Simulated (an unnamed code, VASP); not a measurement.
# ZrTeSe: VASP beside the unnamed code

One calculation is typed for both programs; each brings its own data sets. How far apart do they land? The cell is taken from a series of runs on this material, whose earlier steps may have relaxed, scaled, displaced or heated it; both programs get it as it stands.

Calculated with the unnamed code; plane waves, with VASP 6.6.1 beside it; PBE.

## 1. The starting structure

The cell holds 3 atoms: 1 Zr, 1 Se and 1 Te. Its edges and angles: a = 3.889 Å, b = 4.036 Å, c = 30.000 Å, α = 90.0°, β = 90.0°, γ = 118.8°. Vacuum lies along c.

## 2. The unnamed code: zone-centre phonons, PBE, pair 1

The unnamed code runs on its PAW soft_1 files.

Second derivatives magnify differences that forces hide, and they need a tight electronic threshold.

input.yaml reads:

```yaml
crystal:
  lattice:
    - [3.8889826561, 0.0, 0.0]
    - [-1.9444913281, 3.5363556636, 0.0]
    - [0.0, 0.0, 30.0]
  atoms:
    - { symbol: Zr, position: [0.0009050004, 0.0018100008, 0.3368807664] }
    - { symbol: Se, position: [0.3292392187, 0.6584784374, 0.384442731] }
    - { symbol: Te, position: [0.6698557809, 0.3397115619, 0.2753431692] }
  periodic: [true, true, false]
kpoints:
  mp_grid: { grid: [12, 12, 1] }
hamiltonian:
  xc: pbe
  pseudopotentials: { kind: paw, paw: { folder: soft_1 } }
scf:
  occupations: { method: methfessel_paxton, width: 0.2 }
output:
  eigenvalues: true
phonons:
  method: dfpt
```

Command:

```bash
dft run input.yaml --threads 4 --pin off --max-ram 16384MiB --backend cpu --events-out ev --progress --plain --runs-dir out
```

Numbers of over 12 decimals in the logs are rounded to 6 here.

Output:

```text
zone centre: on kpoints.mp_grid the ground state, and the responses unless they are solved on pairs of k-points, stand on 43 of the mesh's 144 k-points, reduced under 2 symmetry operations, with k and −k counted as one. Each operation leaves every solved displacement unchanged or reverses it
Engine: dft, aarch64-unknown-linux-gnu
Pseudopotentials: kind: paw
Pseudopotential: Zr, paw, valence charge 12, recommended cutoff 420 eV (normal), soft_1/Zr.paw
Pseudopotential: Se, paw, valence charge 16, recommended cutoff 420 eV (normal), soft_1/Se.paw
Pseudopotential: Te, paw, valence charge 16, recommended cutoff 420 eV (normal), soft_1/Te.paw
Functional definition: PBE
  parameter kappa = 0.804
  parameter beta = 0.066725
  exchange = pbe_x(kappa = kappa, mu = beta*pi^2/3)
  correlation = pbe_c(beta = beta)
Crystal: 3 atoms, lattice volume = 412.585 Å³
Basis set: ecut = 420 eV, 8109 PW (Γ), exchange–correlation on 54×54×432 points (8 copies of the dense FFT grid, shifted against one another)
Bands: 27, of which v1, the nominal top of the filled ones, is band 22 counted from 1 (21 counted from 0)
Symmetry: 2 space group operations
k-points: 43 of 144 (time reversal used)
Non-local potential: Zr, projectors of the file, l = 0: 3, l = 1: 2, l = 2: 2, l = 3: 1
Non-local potential: Se, projectors of the file, l = 0: 2, l = 1: 2, l = 2: 3, l = 3: 1
Non-local potential: Te, projectors of the file, l = 0: 2, l = 1: 2, l = 2: 2, l = 3: 1
PAW form: soft (Blöchl's): semilocal exchange-correlation on the pseudo side does not see the compensation charge
PAW one-centre angular grid: Zr, 590 points (default); XC on 64 Gauss nodes
PAW one-centre angular grid: Se, 590 points (default); XC on 64 Gauss nodes
PAW one-centre angular grid: Te, 590 points (default); XC on 64 Gauss nodes
Initial density: superposition of atomic densities (neutral atoms: chi_scale 0, normalization atom)
Initial wavefunctions: pseudopotential atomic-orbital guess
Functional: x = pbe(κ = 0.804, μ = 0.219515), c = pbe(β = 0.066725)
SCF iter   1: F=—  HF=-16636.690620 eV  |F-HF|=—  |Δ(HF+E_count)|=         —  Δρ=1.51e-2  dr2=1.49e0  ethr=3.10e-3  ⟨swp⟩=12.4  Hψ=7561  notcnv=0
preconditioner: auto → LDOS  [insulator: Δε(μ)=0.282 eV  Ē_g=7.537 eV  σ=0.200 eV  W_gap=0.82  n_scr=38 (ndim 8)  ℏωp=7.3 eV  f_vac=0.754  D(μ)=0.14/eV (n_scr^D=2)  ε∞_Penn≈1.9  β→1.0]
SCF iter   2: F=—  HF=-16636.881612 eV  |F-HF|=—  |Δ(HF+E_count)|=   1.91e-1  S|Δr|=    0.00e0  Δρ=1.56e-2  dr2=2.10e0  ethr=3.10e-3  ⟨swp⟩=4.1  Hψ=3157  notcnv=0  defer=3
SCF iter   3: F=—  HF=-16636.328999 eV  |F-HF|=—  |Δ(HF+E_count)|=   5.53e-1  S|Δr|=    0.00e0  Δρ=2.49e-3  dr2=6.43e-2  ethr=3.10e-3  ⟨swp⟩=4.2  Hψ=2983  notcnv=0  defer=3
SCF iter   4: F=—  HF=-16636.322881 eV  |F-HF|=—  |Δ(HF+E_count)|=   6.12e-3  S|Δr|=    0.00e0  Δρ=9.49e-4  dr2=1.91e-2  ethr=1.46e-4  ⟨swp⟩=2.8  Hψ=2451  notcnv=0  defer=1
SCF iter   5: F=—  HF=-16636.319950 eV  |F-HF|=—  |Δ(HF+E_count)|=   2.93e-3  S|Δr|=    0.00e0  Δρ=2.00e-4  dr2=2.06e-4  ethr=4.33e-5  ⟨swp⟩=2.7  Hψ=1619  notcnv=0  defer=1
SCF iter   6: F=—  HF=-16636.320002 eV  |F-HF|=—  |Δ(HF+E_count)|=   5.24e-5  S|Δr|=    0.00e0  Δρ=1.17e-4  dr2=4.95e-4  ethr=4.68e-7  ⟨swp⟩=4.3  Hψ=2985  notcnv=0  defer=1
SCF iter   7: F=—  HF=-16636.319973 eV  |F-HF|=—  |Δ(HF+E_count)|=   2.94e-5  S|Δr|=    0.00e0  Δρ=3.82e-5  dr2=1.92e-5  ethr=4.68e-7  ⟨swp⟩=2.2  Hψ=1499  notcnv=0  defer=1
SCF iter   8: F=—  HF=-16636.319972 eV  |F-HF|=—  |Δ(HF+E_count)|=   1.39e-6  S|Δr|=    0.00e0  Δρ=1.28e-5  dr2=8.45e-7  ethr=4.36e-8  ⟨swp⟩=3.0  Hψ=1821  notcnv=0  defer=1
SCF iter   9: F=—  HF=-16636.320051 eV  |F-HF|=—  |Δ(HF+E_count)|=   7.93e-5  S|Δr|=    0.00e0  Δρ=2.59e-6  dr2=1.80e-8  ethr=1.92e-9  ⟨swp⟩=3.3  Hψ=2105  notcnv=0  defer=1
SCF iter  10: F=—  HF=-16636.320051 eV  |F-HF|=—  |Δ(HF+E_count)|=   1.50e-7  S|Δr|=    0.00e0  Δρ=6.39e-7  dr2=1.57e-9  ethr=4.09e-11  ⟨swp⟩=3.5  Hψ=2572  notcnv=0  defer=1
SCF iter  11: F=—  HF=-16636.320051 eV  |F-HF|=—  |Δ(HF+E_count)|=   1.04e-8  S|Δr|=    0.00e0  Δρ=1.87e-7  dr2=2.09e-10  ethr=3.56e-12  ⟨swp⟩=3.2  Hψ=2449  notcnv=0  defer=1
SCF iter  12: F=—  HF=-16636.320051 eV  |F-HF|=—  |Δ(HF+E_count)|=  6.84e-10  S|Δr|=    0.00e0  Δρ=5.07e-8  dr2=2.17e-11  ethr=1.00e-12  ⟨swp⟩=3.1  Hψ=2331  notcnv=0  defer=1
SCF iter  13: F=-16636.320051 eV  HF=-16636.320051 eV  |F-HF|=2.26e-10  |Δ(HF+E_count)|=  3.24e-10  S|Δr|=    0.00e0  Δρ=2.30e-8  dr2=3.04e-12  ethr=1.00e-12  ⟨swp⟩=14.5  Hψ=8146  notcnv=0
SCF 1 converged in 13 iterations: F = -16636.320051 eV  dr2 = 3.04e-12
  greatest PAW one-centre occupation: 1.000 electrons in one spin orbital (limit 2), on the Se atom at site 1 (counted from 0), in its partial waves of l = 2
DFPT response loops at Γ: preconditioner auto → none (partly filled bands, converged f_vac=0.762); β = 0.50; Broyden in place of MSR1
SCF converged after 13 iterations
Stability not checked: this state was not tested for a lower state beside it, because cold or Methfessel-Paxton smearing, or corrected tetrahedra, fill the levels in a way that the test cannot read (fill_not_monotonic; see scf.lower_state_search)
Free energy (F): -16636.320051 eV
Harris-Foulkes:  -16636.320051 eV  (|F-HF|=2.26e-10)
Internal energy: -16636.322880 eV  (E = F + TS)
E sigma→0 (E₀):  -16636.320758 eV
Entropy (-TS):   0.002829 eV (0.943 meV/atom)
Fermi energy:    -4.896531 eV
Step filling:    the computed levels leave a gap of 0.0231 eV = 0.1 smearing widths at the electron count; against every level under it full and every level over it empty, smearing changes F+E_penalty+E_count by +0.691 meV and its σ→0 estimate by -0.016 meV
--- Per-component energies (eV) ---
  E_band       = -1400.821980
  E_kinetic    = 596.194821
  E_local      = -78877.806796  (includes V_loc(G=0)·N_el)
  E_nonlocal   = -214.675599
  E_hartree    = 39074.744162
  E_xc         = -361.486639
  E_vxc        = -373.965115  (∫ρ·V_xc dr)
  E_paw        = -9765.924488  (= ΣΔE_a)
  E_vpaw       = -680.057357  (= ΣTr[D̂ρ^β])
  E_aug_tail   = -0.000311  (compensation charges beyond the density's cutoff)
  E_ewald      = 32912.631970
  E_smearing   = 0.002829  (= −TS)
  E_closure    = 0.000000  (closes the sum)
  Σ components = -16636.320051   (vs F -16636.320051, Δ=0.00e0)
--- Band table (eV; the first three rows and the last of 43) ---
  k-point 0: bands = [... 18 lower, -7.7887, -6.3919, -5.0903, -4.7926, -4.5684, -4.2778, -3.7462, -1.3179, ... 1 higher]
  k-point 1: bands = [... 18 lower, -7.7633, -6.2765, -5.7142, -5.0868, -4.4197, -3.9669, -3.5515, -1.6983, ... 1 higher]
  k-point 2: bands = [... 18 lower, -7.7010, -6.7158, -6.0483, -5.4637, -4.4841, -3.5639, -3.2732, -2.1369, ... 1 higher]
  k-point 42: bands = [... 18 lower, -8.0930, -7.4824, -7.2646, -6.6520, -4.0277, -3.4805, -2.8608, -2.0416, ... 1 higher]
--- Phonons (Γ-DFPT): 9 representative perturbations + reference, on 43 of 144 k-points (Σ response iterations 41) ---
  k mesh reduced under 2 symmetry operations, with k and −k counted as one. Each operation leaves every solved displacement unchanged or reverses it
  ASR residual: 8.031e-5 → 0.000e0 eV/Å²; symmetrization residual: 6.402e-5 eV/Å²
  ASR residual per site (eV/Å²): 8.03e-5 2.47e-5 4.27e-5
  Γ frequencies (cm⁻¹): 0.00 0.00 0.00 85.65 87.31 133.97 135.69 149.87 223.81
  non-analytic LO–TO correction: not included (Born effective charges unavailable; polar crystals: no LO–TO splitting at Γ)
```

Elapsed: 2.4 min, on 4 threads of Arm Neoverse V2, shared host; peak memory 2 GiB.

In the SCF lines HF is the Harris–Foulkes energy and dr2 the Hartree energy of the density residual, in eV; the loop may stop once dr2 is under the threshold and the program's other checks hold. Hψ counts applications of the Hamiltonian.

[end of part 1 of 3]

[Lines on the potential files, build, host, timing and source positions are cut from VASP's logs without a mark.]

[Logs are printed without paths, hosts, clocks, repeated set-up lines and the standing remarks that a program may print on its own settings, such as how far it seeks lower states.]

[Hosts, paths, dates, database ids (printed as entryN), source tags and the programs' standing remarks are cut or masked in the printed files.]

[VASP runs that did not converge can be left out without a line of their own.]
